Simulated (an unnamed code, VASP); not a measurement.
**Pt (Pt strained to the junction's net): VASP beside the unnamed code**

Aim: how closely do two programs agree when they are given the same cell, functional and k mesh? The structure shown is the end of the unnamed-code relaxation below.

Main program and level: unnamed code; plane waves, with VASP 6.6.1 beside it; PBE.

**1. Starting point**

It takes space group I4/mmm (No. 139, tetragonal). The conventional cell has a = 2.701 Å, b = 2.701 Å, c = 4.195 Å, α = 90.00°, β = 90.00°, γ = 90.00°. Nearest to Pt lie 12 Pt at 2.70 to 2.84 Å.

**2. The unnamed code: relaxation, PBE**

The unnamed code runs on its default PAW (the set named soft_2) files.

This run makes the geometry at which the two programs are then compared.

input.yaml reads:

```yaml
crystal:
  lattice:
    - [2.701, 0.0, 0.0]
    - [0.0, 2.701, 0.0]
    - [0.0, 0.0, 4.0751464176]
  atoms:
    - { symbol: Pt, position: [0.0, 0.0, 0.0] }
    - { symbol: Pt, position: [0.5, 0.5, 0.5] }
kpoints:
  mp_grid: { grid: [12, 12, 8] }
scf:
  occupations: { method: fermi_dirac, width: 0.1 }
  max_iter: 150
hamiltonian:
  xc: pbe
relax:
  f_tol: 0.01
  max_steps: 40
  cell: { fix: [a, b, angles] }
```

Command:

```bash
dft run input.yaml --threads 4 --pin off --max-ram 10240MiB --backend cpu --events-out ev --progress --plain --runs-dir out
```

Numbers of over 12 decimals in the logs are rounded to 6 here.

The log of the run:

```text
Engine: dft, aarch64-unknown-linux-gnu
Pseudopotentials: kind: paw
Pseudopotential: Pt, paw, valence charge 18, recommended cutoff 420 eV (normal), Pt.paw
Functional definition: PBE
  parameter kappa = 0.804
  parameter beta = 0.066725
  exchange = pbe_x(kappa = kappa, mu = beta*pi^2/3)
  correlation = pbe_c(beta = beta)
Crystal: 2 atoms, lattice volume = 29.730 Å³
Basis set: ecut = 420 eV, 585 PW (Γ), exchange–correlation on 40×40×60 points (8 copies of the dense FFT grid, shifted against one another)
Bands: 22, of which v1, the nominal top of the filled ones, is band 18 counted from 1 (17 counted from 0)
Symmetry: 32 space group operations
Space group: I4/mmm (ITA 139), of the structure as read, at distance tolerance 3.1e-5 Å
k-points: 140 of 1152
Non-local potential: Pt, projectors of the file, l = 0: 3, l = 1: 2, l = 2: 2, l = 3: 1
PAW form: soft (Blöchl's): semilocal exchange-correlation on the pseudo side does not see the compensation charge
PAW one-centre angular grid: Pt, 590 points (default); XC on 64 Gauss nodes
Initial density: superposition of atomic densities (neutral atoms: chi_scale 0, normalization atom), corrected by the library's trained network
Initial wavefunctions: pseudopotential atomic-orbital guess
Functional: x = pbe(κ = 0.804, μ = 0.219515), c = pbe(β = 0.066725)
SCF iter   1: F=—  HF=-25045.989021 eV  |F-HF|=—  |Δ(HF+E_count)|=         —  Δρ=2.93e-3  dr2=3.91e-4  ethr=1.77e-3  ⟨swp⟩=4.8  Hψ=11893  notcnv=0
preconditioner: auto → Kerker (q_TF=auto, 2.817 Å⁻¹)  [metal: Δε(μ)=0.008 eV  Ē_g=9.532 eV  σ=0.100 eV  W_gap=0.02  n_scr=14 (ndim 8)  ℏωp=30.5 eV  f_vac=0.000  D(μ)=3.26/eV (n_scr^D=36)]
SCF iter   2: F=—  HF=-25045.991506 eV  |F-HF|=—  |Δ(HF+E_count)|=   2.49e-3  Δρ=1.66e-3  dr2=1.25e-4  ethr=1.09e-6  ⟨swp⟩=2.4  Hψ=6764  notcnv=0
SCF iter   3: F=—  HF=-25045.991894 eV  |F-HF|=—  |Δ(HF+E_count)|=   3.87e-4  Δρ=1.19e-4  dr2=1.09e-6  ethr=3.47e-7  ⟨swp⟩=2.0  Hψ=4454  notcnv=0
SCF iter   4: F=—  HF=-25045.991892 eV  |F-HF|=—  |Δ(HF+E_count)|=   1.08e-6  Δρ=5.17e-5  dr2=2.51e-7  ethr=3.04e-9  ⟨swp⟩=2.6  Hψ=5550  notcnv=0
iter 5 did not close the SCF: its close was put off for the readings that it lacked (scf_convergence_deferred on its scf_iter line)
SCF iter   5: F=-25045.991893 eV  HF=-25045.991893 eV  |F-HF|=2.15e-9  |Δ(HF+E_count)|=   1.67e-7  Δρ=9.52e-6  dr2=9.33e-9  ethr=6.98e-10  ⟨swp⟩=2.3  Hψ=3900  notcnv=0
SCF iter   6: F=-25045.991893 eV  HF=-25045.991893 eV  |F-HF|=6.55e-11  |Δ(HF+E_count)|=   2.39e-9  Δρ=1.89e-6  dr2=5.97e-10  ethr=2.59e-11  ⟨swp⟩=2.0  Hψ=9594  notcnv=0
SCF 1 converged in 6 iterations: F = -25045.991893 eV  dr2 = 5.97e-10
  greatest PAW one-centre occupation: 1.000 electrons in one spin orbital (limit 2), on the Pt atom at site 1 (counted from 0), in its partial waves of l = 0
relax step   1: F+E_penalty+E_count = -25045.99189265 eV  Δ(F+E_penalty+E_count) = +0.000e0 eV  max|allowed force component| = 5.645e-30 eV/Å  Δτ_max = 0.0000 Å  P = +15.503 GPa  Ω = 29.730 Å³  fix = [a, b, alpha, beta, gamma]  reactions: a +18.146, b +18.146 GPa  (6 SCF iters, dr2 threshold 1.00e-7 eV, accepted)
[...]
relax step   2: F+E_penalty+E_count = -25046.00897302 eV  Δ(F+E_penalty+E_count) = -1.708e-2 eV  max|allowed force component| = 7.494e-30 eV/Å  Δτ_max = 0.0000 Å  P = +3.032 GPa  Ω = 31.147 Å³  energy of the carried Pulay correction = -6.766e-4 eV  fix = [a, b, alpha, beta, gamma]  reactions: a +7.259, b +7.259 GPa  (6 SCF iters, dr2 threshold 2.00e-7 eV, accepted)
[...]
relax step   3: F+E_penalty+E_count = -25046.01843420 eV  Δ(F+E_penalty+E_count) = -9.461e-3 eV  max|allowed force component| = 5.857e-29 eV/Å  Δτ_max = 0.0000 Å  P = +6.882 GPa  Ω = 30.656 Å³  energy of the carried Pulay correction = -4.459e-4 eV  fix = [a, b, alpha, beta, gamma]  reactions: a +10.581, b +10.581 GPa  (6 SCF iters, dr2 threshold 2.00e-7 eV, accepted)
[...]
relax step   4: F+E_penalty+E_count = -25046.01853594 eV  Δ(F+E_penalty+E_count) = -1.017e-4 eV  max|allowed force component| = 4.684e-31 eV/Å  Δτ_max = 0.0000 Å  P = +7.287 GPa  Ω = 30.607 Å³  energy of the carried Pulay correction = -4.229e-4 eV  fix = [a, b, alpha, beta, gamma]  reactions: a +10.933, b +10.933 GPa  (6 SCF iters, dr2 threshold 2.00e-7 eV, accepted)
[...]
relax step   5: F+E_penalty+E_count = -25046.01890537 eV  Δ(F+E_penalty+E_count) = -3.694e-4 eV  max|allowed force component| = 5.177e-30 eV/Å  Δτ_max = 0.0000 Å  P = +7.275 GPa  Ω = 30.607 Å³  fix = [a, b, alpha, beta, gamma]  reactions: a +10.923, b +10.923 GPa  stress off target by 2.01e-2 GPa on what of the cell is left free  SCF on the basis re-selected at this cell (its energy is not comparable with the rows above)  (8 SCF iters)
basis re-selected at this cell: Δ(F+E_penalty+E_count) = -3.694e-4 eV, ΔP = -0.012 GPa vs the last step (what re-selecting the basis moved, of the pressure what is left beyond the Pulay correction that the steps carried, after the strain that the cell walked since its last selection, with what the two solves' SCF thresholds leave and, on support functions, any second-order correction that the steps lacked; it is no m [...]
SCF converged after 8 iterations
Free energy (F): -25046.018905 eV
Harris-Foulkes:  -25046.018905 eV  (|F-HF|=0.00e0)
Internal energy: -25045.913013 eV  (E = F + TS)
E sigma→0 (E₀):  -25045.965959 eV
Entropy (-TS):   -0.105893 eV (-52.946 meV/atom)
Fermi energy:    22.930584 eV
--- Per-component energies (eV) ---
  E_band       = -270.072287
  E_kinetic    = 1276.128268
  E_local      = -2964.124520  (includes V_loc(G=0)·N_el)
  E_nonlocal   = 399.777236
  E_hartree    = 1100.662969
  E_xc         = -523.939744
  E_vxc        = -606.202857  (∫ρ·V_xc dr)
  E_paw        = -18908.048247  (= ΣΔE_a)
  E_vpaw       = -576.976751  (= ΣTr[D̂ρ^β])
  E_aug_tail   = 0.000399  (compensation charges beyond the density's cutoff)
  E_ewald      = -5426.369374
  E_smearing   = -0.105893  (= −TS)
  E_closure    = 0.000000  (closes the sum)
  Σ components = -25046.018905   (vs F -25046.018905, Δ=0.00e0)
--- Forces (eV/Å), atoms counted from 1 ---
  atom   1  Pt     0.00000000     0.00000000     0.00000000
  atom   2  Pt     0.00000000     0.00000000     0.00000000
  max |Σ_I F_I| component: 2.44e-29 eV/Å
--- Stress (GPa, compression-positive) ---
       10.923123       0.000000       0.000000
        0.000000      10.923123       0.000000
        0.000000       0.000000      -0.020105
  P = ⅓ Tr σ = 7.2754 GPa (72.754 kbar)
--- Relaxed structure (4 steps of the walk, 4 accepted, 1 SCFs on fresh bases) ---
  F+E_penalty+E_count = -25046.01890537 eV   max|allowed force component| = 5.177e-30 eV/Å   (the final SCF, on the basis selected at the relaxed cell)
  cell:  # Å, volume = 30.6071 Å³
    - [2.701, 0, 0.0]
    - [0, 2.701, 0.0]
    - [0.0, 0.0, 4.195396]
  atoms:
    - { symbol: Pt, position: [0.0, 0.0, 0.0] }
    - { symbol: Pt, position: [0.5, 0.5, 0.5] }
```

The job ended after 5.3 s (4 threads of Arm Neoverse V1, shared host; peak memory 0.37 GiB).

In the SCF lines HF is the Harris–Foulkes energy and dr2 the Hartree energy of the density residual, in eV; the loop may stop once dr2 is under the threshold and the program's other checks hold. Hψ counts applications of the Hamiltonian.

**3. VASP: single point, PBE**

The same cell, functional, mesh and smearing now go to VASP, with its own data sets.

Lines of VASP's logs that name or quote its potential files are left out.

INCAR reads:

```
SYSTEM = Pt
PREC = Accurate
ENCUT = 500
EDIFF = 1E-06
NELM = 120
ISMEAR = -1
SIGMA = 0.1
LREAL = .FALSE.
ALGO = Normal
GGA = PE
NBANDS = 16
LASPH = .TRUE.
LORBIT = 11
LWAVE = .FALSE.
LCHARG = .FALSE.
ISIF = 2
GGA_COMPAT = .FALSE.
```

POSCAR reads:

```
Pt
1.0
    2.7010000000      0.0000000000      0.0000000000
    0.0000000000      2.7010000000      0.0000000000
    0.0000000000      0.0000000000      4.1953962998
Pt
2
Direct
    0.0000000000      0.0000000000      0.0000000000
    0.5000000000      0.5000000000      0.5000000000
```

KPOINTS reads:

```
Automatic mesh
0
Gamma
12 12 8
0 0 0
```

Potentials, in the order of the species: Pt (PBE family, release 64).

Command:

```bash
mpirun -np 1 vasp_std
```

The log of the run:

```text
[banner, memory and clock lines left out]
running    1 mpi-ranks, on    1 nodes
 distrk:  each k-point on    1 cores,    1 groups
 distr:  one band on    1 cores,    1 groups

 POSCAR found type information on POSCAR Pt
 POSCAR found :  1 types and       2 ions
 LDA part: xc-table for (Slater+PW92), standard interpolation
 POSCAR, INCAR and KPOINTS ok, starting setup
 FFT: planning ... GRIDC
 FFT: planning ... GRID_SOFT
 FFT: planning ... GRID
 WAVECAR not read
 entering main loop
       N       E                     dE             d eps       ncg     rms          rms(c)
DAV:   1     0.996324313908E+02    0.99632E+02   -0.10142E+04  4616   0.115E+03
DAV:   2    -0.114378451992E+02   -0.11107E+03   -0.10605E+03  5168   0.250E+02
DAV:   3    -0.129183916684E+02   -0.14805E+01   -0.14722E+01  5536   0.300E+01
DAV:   4    -0.129256837796E+02   -0.72921E-02   -0.72917E-02  5608   0.219E+00
DAV:   5    -0.129257592511E+02   -0.75471E-04   -0.75470E-04  5560   0.224E-01    0.176E+01
DAV:   6    -0.122681236390E+02    0.65764E+00   -0.10794E+00  4984   0.949E+00    0.931E+00
DAV:   7    -0.121956766627E+02    0.72447E-01   -0.21965E-01  5448   0.424E+00    0.299E+00
DAV:   8    -0.121887696644E+02    0.69070E-02   -0.20885E-02  5112   0.122E+00    0.761E-01
DAV:   9    -0.121884214692E+02    0.34820E-03   -0.26782E-04  5560   0.142E-01    0.242E-02
DAV:  10    -0.121884335181E+02   -0.12049E-04   -0.53711E-06  5584   0.192E-02    0.865E-03
DAV:  11    -0.121884338174E+02   -0.29925E-06   -0.21107E-07  3488   0.383E-03
   1 F= -.12188434E+02 E0= -.12135358E+02  d E =-.106152E+00
```

Hardware: 1 MPI rank of Intel Xeon Platinum 8259CL at 2.50GHz (Skylake/Cascade Lake), shared host.

Parts of OUTCAR (step 3):

```text
ion  position               nearest neighbor table
   1  0.000  0.000  0.000-   2 2.84   2 2.84   2 2.84   2 2.84   2 2.84   2 2.84   2 2.84   2 2.84

  LATTYP: Found a simple tetragonal cell.
 ALAT       =     2.7010000000
 C/A-ratio  =     1.5532751943

 Subroutine GETGRP returns: Found 16 space group operations
 (whereof 16 operations were pure point group operations)

The static configuration has the point symmetry D_4h.

 Found    140 irreducible k-points:

   k-points           NKPTS =    140   k-points in BZ     NKDIM =    140   number of bands    NBANDS=     16

   dimension x,y,z NGX =    20 NGY =   20 NGZ =   32
   dimension x,y,z NGXF=    40 NGYF=   40 NGZF=   64

   ENCUT  =  500.0 eV  36.75 Ry    6.06 a.u.   4.92  4.92  7.65*2*pi/ulx,y,z

   NELECT =      20.0000    total number of electrons

 k-points in reciprocal lattice and weights: Automatic mesh
   0.00000000  0.00000000  0.00000000       0.001
   0.08333333  0.00000000  0.00000000       0.003
   0.16666667  0.00000000  0.00000000       0.003
   0.25000000  0.00000000  0.00000000       0.003
   0.33333333  0.00000000  0.00000000       0.003
   0.41666667  0.00000000  0.00000000       0.003
   0.50000000  0.00000000  0.00000000       0.002
   0.08333333  0.08333333  0.00000000       0.003
   0.16666667  0.08333333  0.00000000       0.007
[...]
0.50000000  0.41666667  0.50000000       0.003
   0.50000000  0.50000000  0.50000000       0.001

 average (electrostatic) potential at core
       1 -63.1083       2 -63.1083

 E-fermi :  10.9649

 k-point     1 :       0.0000    0.0000    0.0000
  band No.  band energies     occupation
    ...
      4       6.5716      2.00000
      5       7.7190      2.00000
      6       7.7190      2.00000
      7       8.6875      2.00000
      8      10.0094      1.99986
      9      11.0905      0.44333
     10      11.4046      0.02432
     11      11.4046      0.02432
     12      11.6934      0.00137
     13      18.1630      0.00000
    ...

 k-point     2 :       0.0833    0.0000    0.0000
  band No.  band energies     occupation
    ...
      6       7.7826      2.00000
      7       8.7307      2.00000
      8       9.8924      1.99996
      9      10.0647      1.99975
     10      10.8944      1.33870
     11      11.3474      0.04273
     12      13.2046      0.00000
     13      17.9968      0.00000
     14      22.8284      0.00000
     15      23.9154      0.00000
    ...

 k-point     3 :       0.1667    0.0000    0.0000
  band No.  band energies     occupation
    ...
      6       7.9695      2.00000
      7       8.7926      2.00000
      8       8.9172      2.00000
      9       9.5880      2.00000
     10      10.3991      1.99305
     11      11.1771      0.21399
     12      14.9911      0.00000
     13      17.5073      0.00000
     14      21.4514      0.00000
     15      25.0689      0.00000
    ...

  Total        1.9813458      1.9813458     -0.0907970      0.0000000     -0.0000000     -0.0000000
  in kB      103.7167025    103.7167025     -4.7529125      0.0000000     -0.0000000     -0.0000000
  external PRESSURE =      67.5601641 kB  Pullay stress =       0.0000000 kB

  energy-cutoff  :      500.00
  volume of cell :       30.61
      direct lattice vectors                 reciprocal lattice vectors
     2.701000000  0.000000000  0.000000000     0.370233247  0.000000000  0.000000000
     0.000000000  2.701000000  0.000000000     0.000000000  0.370233247  0.000000000
     0.000000000  0.000000000  4.195396300     0.000000000  0.000000000  0.238356505

 POSITION                                       TOTAL-FORCE (eV/Angst)
 -----------------------------------------------------------------------------------
      0.00000      0.00000      0.00000         0.000000      0.000000      0.000000
      1.35050      1.35050      2.09770        -0.000000     -0.000000     -0.000000
 -----------------------------------------------------------------------------------
    total drift:                               -0.000000      0.000000      0.000000

  FREE ENERGIE OF THE ION-ELECTRON SYSTEM (eV)
  ---------------------------------------------------
  free  energy   TOTEN  =       -12.1884338174 eV

  energy  without entropy=      -12.0822822803  energy(sigma->0) =      -12.13535805

 total charge
# of ion       s       p       d       tot
------------------------------------------
    1        0.633   0.591   8.044   9.268
    2        0.633   0.591   8.044   9.268
--------------------------------------------------
tot          1.267   1.183  16.088  18.537

[... 3 further parts left out ...]
```

The run ends at a pressure of 6.76 GPa.

**4. Comparison**

Known differences besides the potentials themselves: the data sets hold 36 valence electrons in the unnamed code (on its default PAW (the set named soft_2) files) and 20 in VASP; the cutoff is 420 eV in the unnamed code and 500 eV in VASP; the unnamed code's pressure holds a Pulay correction, VASP's none. Total energies have different zeros and are not compared.

Both answers:

| quantity | unnamed code | VASP | difference |
| --- | --- | --- | --- |
| pressure (GPa) | 7.28 | 6.76 | +0.52 |

**5. Outcome**

```
difference in pressure (single point, PBE) : 0.52 GPa
```

**Reading.** The difference in pressure is 0.52 GPa (single point, PBE), within the 1 GPa picked in this series as the mark of a large difference. The data sets hold unlike numbers of valence electrons (36 in the unnamed code and 20 in VASP), so part of the differences may come from the potentials. How closely two codes agree says nothing of how well the functional describes the real material.

[Lines on the potential files, build, host, timing and source positions are cut from VASP's logs without a mark.]

[Logs are printed without paths, hosts, clocks, repeated set-up lines and the standing remarks that a program may print on its own settings, such as how far it seeks lower states.]

[Hosts, paths, dates, database ids (printed as entryN), source tags and the programs' standing remarks are cut or masked in the printed files.]

[VASP runs that did not converge can be left out without a line of their own.]
